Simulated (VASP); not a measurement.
These are PBE GGA, VASP's PBE PAW potentials (set 64) (plane waves; VASP) values and carry that method's errors.

A VASP calculation is set up with these files.

**INCAR**
```
# general
SYSTEM  = TlCl
PREC    = Accurate
ENCUT   = 400   # plane-wave cut-off (eV)
LREAL   = .False.
LASPH   = .True.   # aspherical one-centre terms

# electronic loop
EDIFF   = 1E-6
NELM    = 100   # most electronic steps
ALGO    = Normal   # blocked Davidson
LMAXMIX = 4

# smearing
ISMEAR  = 0   # Gaussian
SIGMA   = 0.05

# functional
GGA     = PE

# ions
ISIF    = 2   # forces and stress, cell fixed

# output
LWAVE   = .False.
LCHARG  = .False.
```

### KPOINTS
```
K-points
0
Monkhorst Pack
  8 8 8
```

POSCAR:
```
TlCl
7.83360
  0.5000000000   0.0000000000   0.0000000000
  0.0000000000   0.5000000000   0.0000000000
  0.0000000000   0.0000000000   0.5000000000
Tl Cl
1 1
direct
  0.0000000000   0.0000000000   0.0000000000
  0.5000000000   0.5000000000   0.5000000000
```

POTCAR, in this order: Tl_d Cl (PBE.64 set). Program: vasp_std.

**Question.** Estimate the energy per atom (σ→0).

**Answer.** 
```yaml
energy per atom (σ→0): -3.008 eV/atom
```

**OSZICAR**
```
...
DAV:   6    -0.604897950510E+01    0.43036E+00   -0.85218E-01   644   0.530E+00    0.194E+00
DAV:   7    -0.601663270225E+01    0.32347E-01   -0.17612E-01   608   0.212E+00    0.122E+00
DAV:   8    -0.601554289918E+01    0.10898E-02   -0.26409E-02   626   0.121E+00    0.205E-01
DAV:   9    -0.601504578502E+01    0.49711E-03   -0.29556E-03   680   0.297E-01    0.112E-01
DAV:  10    -0.601530362730E+01   -0.25784E-03   -0.61133E-04   578   0.142E-01    0.365E-02
DAV:  11    -0.601529860686E+01    0.50204E-05   -0.24788E-05   722   0.373E-02    0.118E-02
DAV:  12    -0.601529913127E+01   -0.52441E-06   -0.36942E-06   584   0.149E-02
   1 F= -.60152991E+01 E0= -.60152991E+01  d E =-.552991E-11
```

The compound is TlCl in the CsCl type structure. The cell was not relaxed at this level. The run is one of a series of settings (KPOINTS 8×8×8 Monkhorst-Pack mesh against the base run), some of them coarse on purpose.
